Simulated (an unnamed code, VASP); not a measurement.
# Te3As2: VASP beside the unnamed code

One calculation is typed for both programs; each brings its own data sets. How far apart do they land? The cell is taken from a series of runs on this material, whose earlier steps may have relaxed, scaled, displaced or heated it; both programs get it as it stands.

Calculated with the unnamed code; plane waves, with VASP 6.6.1 beside it; PBE.

### 1. The starting structure

The cell holds 5 atoms: 3 Te and 2 As. Cell: a = 4.068 Å, b = 4.068 Å, c = 37.100 Å, α = 90.0°, β = 90.0°, γ = 120.0°. Vacuum lies along c.

### 2. VASP: single point, PBE

With cell and atoms fixed, the geometry can't cause a difference; cores, projectors, grids and the points listed under the comparison can.

Lines of VASP's logs that name or quote its potential files are left out.

INCAR reads:

```
SYSTEM = Te3As2
PREC = Accurate
ENCUT = 400
EDIFF = 1E-06
NELM = 120
ISMEAR = 0
SIGMA = 0.01
LREAL = .FALSE.
ALGO = Normal
GGA = PE
NBANDS = 20
LORBIT = 11
LWAVE = .FALSE.
LCHARG = .FALSE.
ISIF = 2
LDIPOL = .TRUE.
IDIPOL = 3
DIPOL = 0.5 0.5 0.5
LVHAR = .TRUE.
LASPH = .TRUE.
GGA_COMPAT = .FALSE.
EFERMI = MIDGAP
NELMDL = -8
KPAR = 2
```

POSCAR reads:

```
Te3As2
1.0
    4.0679918065      0.0000000000      0.0000000000
   -2.0339959032      3.5229842468      0.0000000000
    0.0000000000      0.0000000000     37.1000000000
Te As
3 2
Direct
    1.0000000000      0.0000000000      0.5000000000
    0.6666666666      0.3333333334      0.5934760859
    0.3333333333      0.6666666667      0.4065239141
    0.3333333333      0.6666666667      0.5501909022
    0.6666666666      0.3333333334      0.4498090978
```

KPOINTS reads:

```
Automatic mesh
0
Gamma
12 12 1
0 0 0
```

PAW data sets: Te and As (PBE family, release 64).

Started as:

```
$ mpirun -np 2 vasp_std
```

Numbers of over 12 decimals in the logs are rounded to 6 here.

Output:

```text
[banner, memory and clock lines left out]
running    2 mpi-ranks, on    1 nodes
 distrk:  each k-point on    1 cores,    2 groups
 distr:  one band on    1 cores,    1 groups

 POSCAR found type information on POSCAR TeAs
 POSCAR found :  2 types and       5 ions
 LDA part: xc-table for (Slater+PW92), standard interpolation
 POSCAR, INCAR and KPOINTS ok, starting setup
 FFT: planning ... GRIDC
 FFT: planning ... GRID_SOFT
 FFT: planning ... GRID
 WAVECAR not read
 entering main loop
       N       E                     dE             d eps       ncg     rms          rms(c)
DAV:   1     0.185754402710E+03    0.18575E+03   -0.71370E+03   760   0.777E+02
DAV:   2     0.496384041261E+01   -0.18079E+03   -0.17412E+03  1184   0.149E+02
DAV:   3    -0.179535479465E+02   -0.22917E+02   -0.22634E+02   944   0.627E+01
DAV:   4    -0.187944913582E+02   -0.84094E+00   -0.83627E+00  1128   0.143E+01
DAV:   5    -0.188076997292E+02   -0.13208E-01   -0.13150E-01  1168   0.200E+00
DAV:   6    -0.188078774041E+02   -0.17767E-03   -0.17759E-03  1108   0.186E-01
DAV:   7    -0.188078816110E+02   -0.42069E-05   -0.42069E-05  1172   0.314E-02
DAV:   8    -0.188078816875E+02   -0.76510E-07   -0.76430E-07   896   0.350E-03    0.903E+00
DAV:   9    -0.187699184122E+02    0.37963E-01   -0.70290E-02   888   0.172E+00    0.548E+00
DAV:  10    -0.187743688688E+02   -0.44505E-02   -0.89789E-02   852   0.146E+00    0.572E-01
DAV:  11    -0.187710197487E+02    0.33491E-02   -0.13404E-02   888   0.629E-01    0.290E-01
DAV:  12    -0.187707908362E+02    0.22891E-03   -0.31874E-03   888   0.262E-01    0.182E-01
DAV:  13    -0.187709229937E+02   -0.13216E-03   -0.61689E-04   924   0.139E-01    0.614E-02
DAV:  14    -0.187708550416E+02    0.67952E-04   -0.31191E-04   872   0.911E-02    0.257E-02
DAV:  15    -0.187708659257E+02   -0.10884E-04   -0.37515E-05  1008   0.304E-02    0.215E-02
DAV:  16    -0.187708957186E+02   -0.29793E-04   -0.18894E-05   848   0.185E-02    0.819E-03
DAV:  17    -0.187709096434E+02   -0.13925E-04   -0.45604E-06   848   0.102E-02    0.578E-03
DAV:  18    -0.187709344108E+02   -0.24767E-04   -0.16016E-06   704   0.479E-03    0.313E-03
DAV:  19    -0.187709638286E+02   -0.29418E-04   -0.49686E-06   752   0.619E-03    0.464E-03
DAV:  20    -0.187709706735E+02   -0.68449E-05   -0.49399E-07   724   0.245E-03    0.930E-04
DAV:  21    -0.187709812016E+02   -0.10528E-04   -0.41708E-07   652   0.184E-03    0.239E-03
DAV:  22    -0.187709843182E+02   -0.31167E-05   -0.59967E-08   552   0.888E-04    0.745E-04
DAV:  23    -0.187709888160E+02   -0.44978E-05   -0.11429E-07   588   0.826E-04    0.222E-04
DAV:  24    -0.187709896871E+02   -0.87109E-06   -0.15702E-08   492   0.391E-04
   1 F= -.18770990E+02 E0= -.18770990E+02  d E =0.000000E+00
```

OUTCAR, selected parts (step 2):

```text
ion  position               nearest neighbor table
   1  0.000  0.000  0.500-   4 3.00   5 3.00   5 3.00   4 3.00   4 3.00   5 3.00
   2  0.667  0.333  0.593-   4 2.85   4 2.85   4 2.85
   3  0.333  0.667  0.407-   5 2.85   5 2.85   5 2.85
   4  0.333  0.667  0.550-   2 2.85   2 2.85   2 2.85   1 3.00   1 3.00   1 3.00
   5  0.667  0.333  0.450-   3 2.85   3 2.85   3 2.85   1 3.00   1 3.00   1 3.00

  LATTYP: Found a hexagonal cell.
 ALAT       =     4.0679918065
 C/A-ratio  =     9.1199790375

 Subroutine GETGRP returns: Found 12 space group operations
 (whereof 12 operations were pure point group operations)

The static configuration has the point symmetry D_3d.

 Found     19 irreducible k-points:

   k-points           NKPTS =     19   k-points in BZ     NKDIM =     19   number of bands    NBANDS=     20

   dimension x,y,z NGX =    28 NGY =   28 NGZ =  250
   dimension x,y,z NGXF=    56 NGYF=   56 NGZF=  500

   ENCUT  =  400.0 eV  29.40 Ry    5.42 a.u.   6.63  6.63 60.50*2*pi/ulx,y,z

   NELECT =      28.0000    total number of electrons

 k-points in reciprocal lattice and weights: Automatic mesh
   0.00000000  0.00000000  0.00000000       0.007
   0.08333333  0.00000000  0.00000000       0.042
   0.16666667  0.00000000  0.00000000       0.042
   0.25000000  0.00000000  0.00000000       0.042
   0.33333333  0.00000000  0.00000000       0.042
   0.41666667  0.00000000  0.00000000       0.042
   0.50000000  0.00000000  0.00000000       0.021
   0.08333333  0.08333333  0.00000000       0.042
   0.16666667  0.08333333  0.00000000       0.083
[...]
0.33333333  0.25000000  0.00000000       0.083
   0.33333333  0.33333333  0.00000000       0.014

 dipolmoment           0.000000      0.000000     -0.000000 electrons x Angstroem

 average (electrostatic) potential at core
       1 -96.2554       2 -96.4686       3 -96.4686       4 -57.4491       5 -57.4491

 E-fermi :  -1.8338

 k-point     1 :       0.0000    0.0000    0.0000
  band No.  band energies     occupation
    ...
     10      -3.6212      2.00000
     11      -3.3490      2.00000
     12      -2.8836      2.00000
     13      -2.5443      2.00000
     14      -2.5443      2.00000
     15      -1.3889      0.00000
     16      -1.0772      0.00000
     17      -1.0772      0.00000
     18       0.1268      0.00000
     19       0.1356      0.00000
    ...

 k-point     2 :       0.0833    0.0000    0.0000
  band No.  band energies     occupation
    ...
     10      -3.7094      2.00000
     11      -3.3673      2.00000
     12      -2.7503      2.00000
     13      -2.4654      2.00000
     14      -2.2520      2.00000
     15      -1.4852      0.00000
     16      -0.9694      0.00000
     17      -0.7050      0.00000
     18      -0.0243      0.00000
     19       0.2232      0.00000
    ...

 k-point     3 :       0.1667    0.0000    0.0000
  band No.  band energies     occupation
    ...
     10      -3.9886      2.00000
     11      -3.9144      2.00000
     12      -2.7699      2.00000
     13      -2.4189      2.00000
     14      -2.2351      2.00000
     15      -1.0773      0.00000
     16      -0.7277      0.00000
     17      -0.5747      0.00000
     18       0.4836      0.00000
     19       0.5233      0.00000
    ...

  Total        0.0887294      0.0887294     -0.0689377      0.0000000      0.0000000      0.0000000
  in kB        0.2673704      0.2673704     -0.2077317      0.0000000      0.0000000      0.0000000
  external PRESSURE =       0.1090030 kB  Pullay stress =       0.0000000 kB

  energy-cutoff  :      400.00
  volume of cell :      531.70
      direct lattice vectors                 reciprocal lattice vectors
     4.067991807  0.000000000  0.000000000     0.245821537  0.141925131  0.000000000
    -2.033995903  3.522984247  0.000000000     0.000000000  0.283850262  0.000000000
     0.000000000  0.000000000 37.100000000     0.000000000  0.000000000  0.026954178

 POSITION                                       TOTAL-FORCE (eV/Angst)
 -----------------------------------------------------------------------------------
      0.00000      0.00000     18.55000         0.000000     -0.000000      0.000000
      2.03400      1.17433     22.01796        -0.000000      0.000000     -0.055903
     -0.00000      2.34866     15.08204         0.000000     -0.000000      0.055903
     -0.00000      2.34866     20.41208         0.000000      0.000000      0.089520
      2.03400      1.17433     16.68792        -0.000000     -0.000000     -0.089520
 -----------------------------------------------------------------------------------
    total drift:                                0.000000     -0.000000     -0.000000

  FREE ENERGIE OF THE ION-ELECTRON SYSTEM (eV)
  ---------------------------------------------------
  free  energy   TOTEN  =       -18.7709896871 eV

  energy  without entropy=      -18.7709896871  energy(sigma->0) =      -18.77098969

 vacuum level on the upper side and lower side of the slab         2.795         2.795

 total charge
# of ion       s       p       d       tot
------------------------------------------
    1        1.397   1.913   0.035   3.345
    2        1.404   1.883   0.027   3.314
    3        1.404   1.883   0.027   3.314
    4        1.371   1.163   0.054   2.588
    5        1.371   1.163   0.054   2.588
--------------------------------------------------
tot          6.945   8.004   0.198  15.148

[... 3 further parts left out ...]
```

### 3. The unnamed code: single point, PBE

The unnamed code runs on its PAW soft_1 files.

The same cell, functional and mesh now go to the unnamed code, which takes its cutoff from its data sets.

input.yaml reads:

```yaml
crystal:
  lattice:
    - [4.0679918065, 0.0, 0.0]
    - [-2.0339959032, 3.5229842468, 0.0]
    - [0.0, 0.0, 37.1]
  atoms:
    - { symbol: Te, position: [0.0, 0.0, 0.5] }
    - { symbol: As, position: [0.3333333333, 0.6666666667, 0.5501909022] }
    - { symbol: As, position: [0.6666666667, 0.3333333333, 0.4498090978] }
    - { symbol: Te, position: [0.6666666667, 0.3333333333, 0.5934760859] }
    - { symbol: Te, position: [0.3333333333, 0.6666666667, 0.4065239141] }
  periodic: [true, true, false]
kpoints:
  mp_grid: { grid: [12, 12, 1] }
hamiltonian:
  xc: pbe
  pseudopotentials: { kind: paw, paw: { folder: soft_1 } }
scf:
  occupations: { method: fixed }
  n_extra_bands: 50
output:
  optics: { e_range: [0, 12], de: 0.05, sigma: 0.1 }
```

Started as:

```
$ dft run input.yaml --threads 4 --pin off --max-ram 17510MiB --backend cpu --events-out ev --progress --plain --runs-dir out
```

Output:

```text
scf.n_extra_bands = 50 over 39 filled bands (N_el = 78.0): the run solves 89 bands
Engine: dft, aarch64-unknown-linux-gnu
Pseudopotentials: kind: paw
Pseudopotential: Te, paw, valence charge 16, recommended cutoff 420 eV (normal), soft_1/Te.paw
Pseudopotential: As, paw, valence charge 15, recommended cutoff 420 eV (normal), soft_1/As.paw
Functional definition: PBE
  parameter kappa = 0.804
  parameter beta = 0.066725
  exchange = pbe_x(kappa = kappa, mu = beta*pi^2/3)
  correlation = pbe_c(beta = beta)
Crystal: 5 atoms, lattice volume = 531.698 Å³
Basis set: ecut = 420 eV, 10407 PW (Γ)
Bands: 89, of which v1, the nominal top of the filled ones, is band 39 counted from 1 (38 counted from 0)
Symmetry: 12 space group operations
Space group: P-3m1 (ITA 164), of the structure as read, at distance tolerance 8.1e-5 Å
k-points: 19 of 144
Non-local potential: Te, projectors of the file, l = 0: 2, l = 1: 2, l = 2: 2, l = 3: 1
Non-local potential: As, projectors of the file, l = 0: 2, l = 1: 2, l = 2: 3, l = 3: 1
PAW form: soft (Blöchl's): semilocal exchange-correlation on the pseudo side does not see the compensation charge
PAW one-centre angular grid: Te, 590 points (default); XC on 64 Gauss nodes
PAW one-centre angular grid: As, 590 points (default); XC on 64 Gauss nodes
Initial density: superposition of atomic densities (neutral atoms: chi_scale 0, normalization atom)
Initial wavefunctions: pseudopotential atomic-orbital guess
Functional: x = pbe(κ = 0.804, μ = 0.219515), c = pbe(β = 0.066725)
iter 1 solved again at ethr=4.91e-4 eV; its pass at ethr=3.10e-3 eV (dr2=3.83e-1 eV) is discarded
SCF iter   1: F=—  HF=-30652.463198 eV  |F-HF|=—  |Δ(HF+E_count)|=         —  Δρ=7.63e-3  dr2=3.87e-1  ethr=4.91e-4  ⟨swp⟩=2.1  Hψ=8199  notcnv=0  defer=906
preconditioner: auto → Resta (q_TF=auto, 1.981 Å⁻¹)  ε∞=1.3  [insulator: Δε(μ)=0.769 eV  Ē_g=16.037 eV  n_scr=88 (ndim 8)  ℏωp=8.5 eV  f_vac=0.707  ε∞_Penn≈1.3  vacuum switching on, ρ_ref=1.9e-2 e/Å³]
SCF iter   2: F=—  HF=-30652.525287 eV  |F-HF|=—  |Δ(HF+E_count)|=   6.21e-2  Δρ=4.99e-3  dr2=1.01e0  ethr=4.91e-4  ⟨swp⟩=3.9  Hψ=1233  notcnv=0  defer=910  recentre
SCF iter   3: F=—  HF=-30652.475248 eV  |F-HF|=—  |Δ(HF+E_count)|=   5.00e-2  Δρ=4.98e-3  dr2=5.10e-1  ethr=4.91e-4  ⟨swp⟩=3.2  Hψ=2023  notcnv=0  defer=910
SCF iter   4: F=—  HF=-30652.436406 eV  |F-HF|=—  |Δ(HF+E_count)|=   3.88e-2  Δρ=1.67e-3  dr2=1.07e-2  ethr=4.91e-4  ⟨swp⟩=2.7  Hψ=1285  notcnv=0  defer=910
SCF iter   5: F=—  HF=-30652.437809 eV  |F-HF|=—  |Δ(HF+E_count)|=   1.40e-3  Δρ=3.42e-4  dr2=4.33e-4  ethr=1.37e-5  ⟨swp⟩=3.6  Hψ=1717  notcnv=0  defer=910
SCF iter   6: F=—  HF=-30652.437825 eV  |F-HF|=—  |Δ(HF+E_count)|=   1.59e-5  Δρ=7.95e-5  dr2=4.69e-5  ethr=5.56e-7  ⟨swp⟩=3.7  Hψ=1732  notcnv=0  defer=908
SCF iter   7: F=—  HF=-30652.437824 eV  |F-HF|=—  |Δ(HF+E_count)|=   1.17e-6  Δρ=1.74e-5  dr2=1.67e-6  ethr=6.01e-8  ⟨swp⟩=2.9  Hψ=1231  notcnv=0  defer=905
SCF iter   8: F=—  HF=-30652.437795 eV  |F-HF|=—  |Δ(HF+E_count)|=   2.91e-5  Δρ=3.79e-6  dr2=9.11e-8  ethr=2.14e-9  ⟨swp⟩=3.6  Hψ=2819  notcnv=0  defer=905
SCF iter   9: F=—  HF=-30652.437795 eV  |F-HF|=—  |Δ(HF+E_count)|=   3.06e-9  Δρ=1.07e-6  dr2=4.27e-9  ethr=1.17e-10  ⟨swp⟩=3.0  Hψ=1862  notcnv=0  defer=905
SCF iter  10: F=—  HF=-30652.437795 eV  |F-HF|=—  |Δ(HF+E_count)|=   8.46e-9  Δρ=2.88e-7  dr2=5.40e-10  ethr=5.48e-12  ⟨swp⟩=3.2  Hψ=1457  notcnv=0  defer=905
SCF iter  11: F=—  HF=-30652.437795 eV  |F-HF|=—  |Δ(HF+E_count)|=  1.53e-10  Δρ=4.60e-8  dr2=1.30e-11  ethr=1.00e-12  ⟨swp⟩=3.9  Hψ=1789  notcnv=0  defer=906
SCF iter  12: F=—  HF=-30652.437795 eV  |F-HF|=—  |Δ(HF+E_count)|=  2.18e-11  Δρ=3.65e-8  dr2=8.45e-11  ethr=1.00e-12  ⟨swp⟩=29.8  Hψ=23122  notcnv=0  recentre
SCF iter  13: F=-30652.437795 eV  HF=-30652.437795 eV  |F-HF|=1.27e-10  |Δ(HF+E_count)|=  4.00e-11  Δρ=1.45e-8  dr2=6.25e-12  ethr=1.00e-12  ⟨swp⟩=2.1  Hψ=2914  notcnv=0
SCF 1 converged in 13 iterations: F = -30652.437795 eV  dr2 = 6.25e-12
  greatest PAW one-centre occupation: 0.999 electrons in one spin orbital (limit 2), on the As atom at site 2 (counted from 0), in its partial waves of l = 2
Optics k sum: 0 of 19 k-points
Optics k sum: 1 of 19 k-points
[...]
Optics k sum: 19 of 19 k-points
NSCF: frozen V_eff on 1 k-points
NSCF: frozen V_eff on 1 k-points
[...]
SCF converged after 13 iterations
Free energy (F): -30652.437795 eV
Harris-Foulkes:  -30652.437795 eV  (|F-HF|=1.27e-10)
Internal energy: -30652.437795 eV  (E = F + TS)
E sigma→0 (E₀):  -30652.437795 eV
Fermi energy:    -4.972426 eV
--- Per-component energies (eV) ---
  E_band       = -2352.396654
  E_kinetic    = 704.716275
  E_local      = -252292.204139  (includes V_loc(G=0)·N_el)
  E_nonlocal   = -589.089309
  E_hartree    = 125841.723079
  E_xc         = -505.693994
  E_vxc        = -449.685808  (∫ρ·V_xc dr)
  E_paw        = -18038.611508  (= ΣΔE_a)
  E_vpaw       = -1409.580793  (= ΣTr[D̂ρ^β])
  E_aug_tail   = 0.000256  (compensation charges beyond the density's cutoff)
  E_ewald      = 114226.721545
  E_smearing   = -0.000000  (= −TS)
  E_closure    = 0.000000  (closes the sum)
  Σ components = -30652.437795   (vs F -30652.437795, Δ=0.00e0)
--- Band table (eV; the first three rows and the last of 19) ---
  k-point 0: bands = [... 35 lower, -6.1410, -5.6636, -5.3296, -5.3296, -4.1674, -3.8649, -3.8649, -2.6584, ... 46 higher]
  k-point 1: bands = [... 35 lower, -6.1550, -5.5359, -5.2512, -5.0375, -4.2672, -3.7575, -3.4885, -2.8097, ... 46 higher]
  k-point 2: bands = [... 35 lower, -6.7065, -5.5564, -5.2053, -5.0245, -3.8574, -3.5166, -3.3613, -2.3040, ... 46 higher]
  k-point 18: bands = [... 35 lower, -7.9271, -6.4286, -5.5246, -5.5246, -3.4249, -2.8007, -2.8007, -1.4206, ... 46 higher]
  ° read free of the cell's end (the report's vacuum.weakly_bound_levels)
  °? not known for the slab's own: over its row's bound_up_to_ev there, or no deeper under its free states than its continued_xc_part_ev in size
```

It took 79 s on 4 threads of Arm Neoverse V2, shared host; peak memory 1.9 GiB.

### 4. Comparison

Known differences besides the potentials themselves: fixed occupations in the unnamed code, narrow Gaussian smearing in VASP; the unnamed code cuts the interaction across the vacuum, VASP repeats the sheet with a dipole correction (LDIPOL); the data sets hold 78 valence electrons in the unnamed code (on its PAW soft_1 files) and 28 in VASP; the cutoff is 420 eV in the unnamed code and 400 eV in VASP. Total energies have different zeros and are not compared.

Both answers:

```
              quantity  unnamed  VASP  difference
gap on the k mesh (eV)   0.705  0.697      +0.008
```

A gap on the mesh is an upper bound, since the band edges may lie between its points. Where the cell holds vacuum, a pressure given here is an average over it and none of the material.

### 5. What came out

| Quantity | Value |
| --- | --- |
| difference in gap on the k mesh (single point, PBE) | 0.0079 eV |

**Reading.** The difference in gap on the k mesh is 0.0079 eV (single point, PBE), within the 0.08 eV picked in this series as the mark of a large difference. The data sets hold unlike numbers of valence electrons (78 in the unnamed code and 28 in VASP), so part of the differences may come from the potentials. How closely two codes agree says nothing of how well the functional describes the real material.

[Lines on the potential files, build, host, timing and source positions are cut from VASP's logs without a mark.]

[Logs are printed without paths, hosts, clocks, repeated set-up lines and the standing remarks that a program may print on its own settings, such as how far it seeks lower states.]

[Hosts, paths, dates, database ids (printed as entryN), source tags and the programs' standing remarks are cut or masked in the printed files.]

[VASP runs that did not converge can be left out without a line of their own.]
